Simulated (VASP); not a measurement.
VASP ran on this input.

**INCAR**
```
SYSTEM = PdIn
PREC = Accurate
ENCUT = 400
EDIFF = 1E-6
NELM = 100
ALGO = Normal
LREAL = .FALSE.
LASPH = .TRUE.
ISMEAR = 1
SIGMA = 0.1
GGA = PE
LMAXMIX = 4
LWAVE = .FALSE.
LCHARG = .FALSE.
ISIF = 3
IBRION = 3
NSW = 40
EDIFFG = -0.01
POTIM = 2.0
```

File KPOINTS:
```
Automatic mesh
0
Gamma
9 9 9
0 0 0
```

POSCAR:
```
PdIn
1
    3.2500000000     0.0000000000     0.0000000000
    0.0000000000     3.2500000000     0.0000000000
    0.0000000000     0.0000000000     3.2500000000
In Pd
1 1
Direct
  0.5369230769   0.5153846154   0.5000000000
  0.0000000000   0.0000000000   0.0000000000
```

POTCAR, in this order: In_d Pd (PBE.64 set). Program: vasp_std.

Output of the run:

**standard output**
```
...
 Reading from existing POTCAR
 LDA part: xc-table for (Slater+PW92), standard interpolation
 POSCAR, INCAR and KPOINTS ok, starting setup
 WAVECAR not read
 entering main loop
       N       E                     dE             d eps       ncg     rms          rms(c)
DAV:   1     0.145978889453E+03    0.14598E+03   -0.97946E+03  6276   0.169E+03
DAV:   2    -0.220830392988E+01   -0.14819E+03   -0.14481E+03  6437   0.374E+02
DAV:   3    -0.876316077937E+01   -0.65549E+01   -0.64771E+01  7746   0.866E+01
DAV:   4    -0.887612534031E+01   -0.11296E+00   -0.11295E+00  7439   0.107E+01
DAV:   5    -0.888153556743E+01   -0.54102E-02   -0.54102E-02  9236   0.209E+00    0.691E+00
DAV:   6    -0.870560210140E+01    0.17593E+00   -0.41199E-01  7270   0.999E+00    0.329E+00
DAV:   7    -0.866778131565E+01    0.37821E-01   -0.75938E-02  8186   0.550E+00    0.139E+00
DAV:   8    -0.866138111430E+01    0.64002E-02   -0.18763E-02  6976   0.140E+00    0.403E-01
DAV:   9    -0.866063770167E+01    0.74341E-03   -0.19056E-03  7942   0.774E-01    0.624E-02
DAV:  10    -0.866064071673E+01   -0.30151E-05   -0.52203E-05  8385   0.120E-01    0.263E-02
DAV:  11    -0.866064124756E+01   -0.53083E-06   -0.58808E-06  7074   0.241E-02
   1 F= -.86606412E+01 E0= -.86612686E+01  d E =-.866064E+01
quench:  g(F)=  0.153E+00 g(S)=  0.711E+00 dE (1.order)=-0.173E+01
 bond charge predicted
       N       E                     dE             d eps       ncg     rms          rms(c)
DAV:   1    -0.105822306311E+03   -0.97162E+02   -0.58227E+03  6150   0.116E+03    0.116E+02
DAV:   2    -0.306167845621E+02    0.75206E+02   -0.36858E+02  6514   0.194E+02    0.543E+01
DAV:   3    -0.124876817626E+02    0.18129E+02   -0.35961E+01  6311   0.650E+01    0.372E+01
DAV:   4    -0.858332211426E+01    0.39044E+01   -0.59608E+00  8357   0.240E+01    0.237E+01
DAV:   5    -0.641623469505E+01    0.21671E+01   -0.71857E+00  6157   0.230E+01    0.131E+01
DAV:   6    -0.610203532432E+01    0.31420E+00   -0.39289E+00  6164   0.142E+01    0.504E+00
DAV:   7    -0.583275067220E+01    0.26928E+00   -0.77576E-01  6150   0.696E+00    0.182E+00
DAV:   8    -0.583509906458E+01   -0.23484E-02   -0.91924E-02  6495   0.184E+00    0.763E-01
DAV:   9    -0.583067180529E+01    0.44273E-02   -0.19107E-02  6530   0.104E+00    0.317E-01
DAV:  10    -0.583062701769E+01    0.44788E-04   -0.49684E-04  6374   0.145E-01    0.855E-02
DAV:  11    -0.583060903379E+01    0.17984E-04   -0.29975E-04  6964   0.107E-01    0.293E-02
DAV:  12    -0.583060466740E+01    0.43664E-05   -0.23864E-05  6318   0.327E-02    0.115E-02
DAV:  13    -0.583060474667E+01   -0.79278E-07   -0.71614E-07  3824   0.619E-03
   2 F= -.58306047E+01 E0= -.58305678E+01  d E =0.283004E+01
quench:  g(F)=  0.703E-01 g(S)=  0.897E+01 dE (1.order)=-0.132E+02
 bond charge predicted

 -----------------------------------------------------------------------------
|                                                                             |
|     EEEEEEE  RRRRRR   RRRRRR   OOOOOOO  RRRRRR      ###     ###     ###     |
|     E        R     R  R     R  O     O  R     R     ###     ###     ###     |
|     E        R     R  R     R  O     O  R     R     ###     ###     ###     |
|     EEEEE    RRRRRR   RRRRRR   O     O  RRRRRR       #       #       #      |
|     E        R   R    R   R    O     O  R   R                               |
|     E        R    R   R    R   O     O  R    R      ###     ###     ###     |
|     EEEEEEE  R     R  R     R  OOOOOOO  R     R     ###     ###     ###     |
|                                                                             |
|     Orbital orthonormalization failed in the inversion of matrix            |
|     LAPACK: Routine ZPOTRF failed! kpoint: 1 spin: 1                        |
|                                                                             |
|     Possible solutions for this issue are:                                  |
|     - Please check whether the atoms are too close to each other.           |
|     - Decreasing POTIM might help during relaxations or MDs.                |
|     - Deleting CHGCAR or WAVECAR if incompatible with the structure.        |
|     - Try calculating without symmetrizing (ISYM = 0 or ISYM = -1).         |
|                                                                             |
|       ---->  I REFUSE TO CONTINUE WITH THIS SICK JOB ... BYE!!! <----       |
|                                                                             |
 -----------------------------------------------------------------------------
```

**Question.** Read input and log: which fault does this run have?
A) IBRION is misspelt, so VASP ignores the line and takes its default
B) Methfessel-Paxton smearing was used on a material with a gap
C) POTIM is too large for the ionic optimiser
D) LEPSILON was set for a metal

**Answer.** C, POTIM is too large for the ionic optimiser. VASP stops with an error: Orbital orthonormalization failed in the inversion of matrix LAPACK: Routine ZPOTRF failed! kpoint: 1 spin: 1 Possible solutions for this issue are: - Please check whether the atoms are too close to each other. - Decreasing POTIM might help during relaxations or MDs. - Deleting CHGCAR or WAVECAR if incompatible with the structure. - Try calculating without symmetrizing (ISYM = 0 or ISYM = -1). ----> I REFUSE TO CONTINUE WITH THIS SICK JOB ... BYE!!! <----

To mend it, set IBRION = 2, remove POTIM.

The mended run (PBE GGA, plane waves, VASP's PBE PAW potentials (set 64)) converges, and its OSZICAR ends with
```
   8 F= -.87327212E+01 E0= -.87331014E+01  d E =-.146850E-03
```

The compound is PdIn in the CsCl type structure. In the starting cell atoms are displaced from their ideal sites. The electron count is odd and the run is not spin-polarised, which forces a metal.
